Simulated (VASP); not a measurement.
Computed with PBEsol GGA, VASP's PBE PAW potentials (set 64) (plane waves; VASP). For the first row: Numerical set-up: 400 eV cut-off, 13×13×13 Γ-centred mesh, tetrahedra with Blöchl corrections, potentials Ca_sv Pd.

```json
[
 {"system": "CaPd2 (space group I4/mmm)", "energy (eV/atom)": "-5.0063"},
 {"system": "Ca (fcc)", "energy (eV/atom)": "-2.1333"},
 {"system": "Pd (fcc)", "energy (eV/atom)": "-5.9608"}
]
```

The references are the elements' solids at the same level; no temperature or zero-point terms are added. The I4/mmm cell of CaPd₂ is a hypothetical structure; the known compound is a cubic Laves phase (MgCu₂ type).

Q: What is the formation energy per atom of CaPd₂ in this I4/mmm structure?

A: The references average (1×(-2.1333) + 2×(-5.9608))/3 = -4.6850 eV, so the formation energy is -5.0063 − (-4.6850) = -0.321 eV/atom.
